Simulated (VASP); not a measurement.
Level of theory: AM05 GGA, VASP's PBE PAW potentials (set 64) (plane waves; VASP).

Input for VASP

### INCAR
```
! general
SYSTEM  = HgTe
PREC    = Accurate
ENCUT   = 520   ! plane-wave cut-off (eV)
LREAL   = .FALSE.   ! projection in real space or not
LASPH   = .TRUE.
ICHARG  = 11

! electronic loop
EDIFF   = 1E-7
NELM    = 100
ALGO    = Normal   ! blocked Davidson
LMAXMIX = 6   ! l cut-off of mixed one-centre charges

! smearing
ISMEAR  = 0   ! Gaussian
SIGMA   = 0.05   ! width (eV)

! functional
GGA     = AM   ! AM05

! output
LWAVE   = .FALSE.
LCHARG  = .FALSE.
LORBIT  = 11   ! lm-projected
```

### POSCAR
```
HgTe
1
    0.0000000000     3.2720297433     3.2720297433
    3.2720297433     0.0000000000     3.2720297433
    3.2720297433     3.2720297433     0.0000000000
Hg Te
1 1
Direct
  0.0000000000   0.0000000000   0.0000000000
  0.2500000000   0.2500000000   0.2500000000
```

KPOINTS:
```
k-points along high-symmetry lines
15
Line-mode
Reciprocal
  0.000000   0.000000   0.000000 ! GAMMA
 -0.500000  -0.500000   0.000000 ! X

 -0.500000  -0.500000   0.000000 ! X
 -0.375000  -0.375000   0.250000 ! U

 -0.375000   0.000000   0.375000 ! K
  0.000000   0.000000   0.000000 ! GAMMA

  0.000000   0.000000   0.000000 ! GAMMA
 -0.000000  -0.000000   0.500000 ! L

 -0.000000  -0.000000   0.500000 ! L
 -0.500000  -0.250000   0.250000 ! W

 -0.500000  -0.250000   0.250000 ! W
 -0.500000  -0.500000   0.000000 ! X
```

POTCAR, in this order: Hg Te (PBE.64 set). Program: vasp_std. Read from the step before: CHGCAR.

Output of the run:

OUTCAR:
```
 ion  position               nearest neighbor table
   1  0.000  0.000  0.000-   2 2.83   2 2.83   2 2.83   2 2.83
   2  0.250  0.250  0.250-   1 2.83   1 2.83   1 2.83   1 2.83
  LATTYP: Found a face centered cubic cell.
 ALAT       =     6.5440594866
 Subroutine PRICEL returns:
 Original cell was already a primitive cell.
 Subroutine GETGRP returns: Found 24 space group operations
The static configuration has the point symmetry T_d .
The dynamic configuration has the point symmetry T_d .
 Subroutine INISYM returns: Found 24 space group operations
   k-points           NKPTS =     90   k-points in BZ     NKDIM =     90   number of bands    NBANDS=     13
   number of dos      NEDOS =    301   number of ions     NIONS =      2
   total plane-waves  NPLWV =  46656
   dimension x,y,z NGX =    36 NGY =   36 NGZ =   36
   dimension x,y,z NGXF=    72 NGYF=   72 NGZF=   72
   ions per type =               1   1
   PREC   = accura    normal or accurate (medium, high low for compatibility)
   ISTART =      0    job   : 0-new  1-cont  2-samecut
   ICHARG =     11    charge: 1-file 2-atom 10-const
   ISPIN  =      1    spin polarized calculation?
   LNONCOLLINEAR =      F non collinear calculations
   LSORBIT =      F    spin-orbit coupling
   INIWAV =      1    electr: 0-lowe 1-rand  2-diag
   ENCUT  =  520.0 eV  38.22 Ry    6.18 a.u.   8.60  8.60  8.60*2*pi/ulx,y,z
   NELM   =    100;   NELMIN=  2; NELMDL= -5     # of ELM steps
   EDIFF  = 0.1E-06   stopping-criterion for ELM
   LREAL  =      F    real-space projection
   NLSPLINE    = F    spline interpolate recip. space projectors
   LMAXMIX     =    6 max onsite mixed and CHGCAR
   VOSKOWN=      0    Vosko Wilk Nusair interpolation
   EDIFFG = 0.1E-05   stopping-criterion for IOM
   NSW    =      0    number of steps for IOM
   NBLOCK =      1;   KBLOCK =      1    inner block; outer block
   IBRION =     -1    ionic relax: 0-MD 1-quasi-New 2-CG
   NFREE  =      0    steps in history (QN), initial steepest desc. (CG)
   ISIF   =      2    stress and relaxation
   ISYM   =      2    0-nonsym 1-usesym 2-fastsym
   TEIN   =    0.0    initial temperature
   TEBEG  =    0.0;   TEEND  =   0.0 temperature during run
   SMASS  =  -3.00    Nose mass-parameter (am)
   PSTRESS=    0.0 pullay stress
   NELECT =      18.0000    total number of electrons
   EFERMI =   0.00;   METHOD = LEGACY
   ISMEAR =     0;   SIGMA  =   0.05  broadening in eV -4-tet -1-fermi 0-gaus
   IALGO  =     38    algorithm
   LDIAG  =      T    sub-space diagonalisation (order eigenvalues)
   IMIX   =      4    mixing-type and parameters
     AMIX     =   0.40;   BMIX     =  1.00
     AMIX_MAG =   1.60;   BMIX_MAG =  1.00
     AMIN     =   0.10
   GGA     = AM    functional components
   VOSKOWN =     0    Vosko Wilk Nusair interpolation
   LHFCALC =     F    Hartree Fock is set to
   LHFONE  =     F    Hartree Fock one center treatment
   AEXX    =    0.0000 exact exchange contribution
   IVDW    =     0    specifies the selected vdW correction
   LEPSILON=     F    determine dielectric tensor
   LRPA    =     F    only Hartree local field effects (RPA)
  energy-cutoff  :      520.00
  volume of cell :       70.06
      direct lattice vectors                 reciprocal lattice vectors
     0.000000000  3.272029743  3.272029743    -0.152810347  0.152810347  0.152810347
     3.272029743  0.000000000  3.272029743     0.152810347 -0.152810347  0.152810347
     3.272029743  3.272029743  0.000000000     0.152810347  0.152810347 -0.152810347
 k-point     1 :   0.0000 0.0000 0.0000  plane waves:    1917
 k-point     2 :  -0.0357-0.0357 0.0000  plane waves:    1901
 k-point     3 :  -0.0714-0.0714 0.0000  plane waves:    1889
 k-point     4 :  -0.1071-0.1071 0.0000  plane waves:    1900
 k-point     5 :  -0.1429-0.1429 0.0000  plane waves:    1884
 k-point     6 :  -0.1786-0.1786 0.0000  plane waves:    1900
 k-point     7 :  -0.2143-0.2143 0.0000  plane waves:    1896
 k-point     8 :  -0.2500-0.2500 0.0000  plane waves:    1876
 k-point     9 :  -0.2857-0.2857 0.0000  plane waves:    1896
 k-point    10 :  -0.3214-0.3214 0.0000  plane waves:    1876
...
```

### OSZICAR
```
       N       E                     dE             d eps       ncg     rms          rms(c)
DAV:   1     0.108362959414E+03    0.10836E+03   -0.81859E+03  2340   0.119E+03
DAV:   2     0.146547959231E+01   -0.10690E+03   -0.10195E+03  2565   0.268E+02
DAV:   3    -0.287430320970E+01   -0.43398E+01   -0.43014E+01  2825   0.553E+01
DAV:   4    -0.291929289345E+01   -0.44990E-01   -0.44890E-01  3300   0.523E+00
DAV:   5    -0.291950592306E+01   -0.21303E-03   -0.21302E-03  2845   0.301E-01
DAV:   6    -0.291951247163E+01   -0.65486E-05   -0.65483E-05  3272   0.346E-02
DAV:   7    -0.291951253123E+01   -0.59601E-07   -0.59832E-07  2628   0.263E-03
   1 F= -.29195125E+01 E0= -.29179174E+01  d E =-.319034E-02
```

### OUTCAR
```
 val. band max:        2.6372057996   @ k =   0.0000   0.0000   0.0000

 cond. band min:       2.7467768875   @ k =   0.0000   0.0000   0.0357



 k-point     1 :       0.0000    0.0000    0.0000
  band No.  band energies     occupation
      1      -9.1108      2.00000
      2      -4.5088      2.00000
      3      -4.5088      2.00000
      4      -4.5088      2.00000
      5      -4.0220      2.00000
      6      -4.0220      2.00000
      7       1.7916      2.00000
      8       2.6372      1.47530
      9       2.6372      1.47530
     10       2.6372      1.47530
     11       6.9251      0.00000
     12       6.9251      0.00000
     13       6.9251      0.00000

 k-point     2 :      -0.0357   -0.0357    0.0000
  band No.  band energies     occupation
      1      -9.1028      2.00000
      2      -4.5079      2.00000
      3      -4.5055      2.00000
      4      -4.5055      2.00000
      5      -4.0232      2.00000
      6      -4.0213      2.00000
      7       1.6131      2.00000
      8       2.5975      1.92139
      9       2.5975      1.92139
     10       2.8138      0.00001
     11       6.8451      0.00000
     12       6.9772      0.00000
     13       6.9772      0.00000

 k-point     3 :      -0.0714   -0.0714    0.0000
  band No.  band energies     occupation
      1      -9.0790      2.00000
      2      -4.5048      2.00000
      3      -4.4958      2.00000
      4      -4.4958      2.00000
      5      -4.0268      2.00000
      6      -4.0192      2.00000
      7       1.2623      2.00000
      8       2.4848      2.00000
      9       2.4848      2.00000
     10       3.1566      0.00000
     11       6.6486      0.00000
     12       7.1275      0.00000
     13       7.1275      0.00000

 k-point     4 :      -0.1071   -0.1071    0.0000
  band No.  band energies     occupation
      1      -9.0403      2.00000
      2      -4.4990      2.00000
      3      -4.4800      2.00000
      4      -4.4800      2.00000
...
```

The density is held fixed in this step, so its total energy and stress have no physical meaning. Unless said otherwise, spin-orbit coupling is left out, though it shifts the bands of the heavy elements here.

The compound is HgTe in the zinc blende structure. It was relaxed first. The printed valence and conduction band edges don't bound a real gap: bands 8 to 10 meet at Γ in one partly filled level, so the gap is zero at this level of theory.
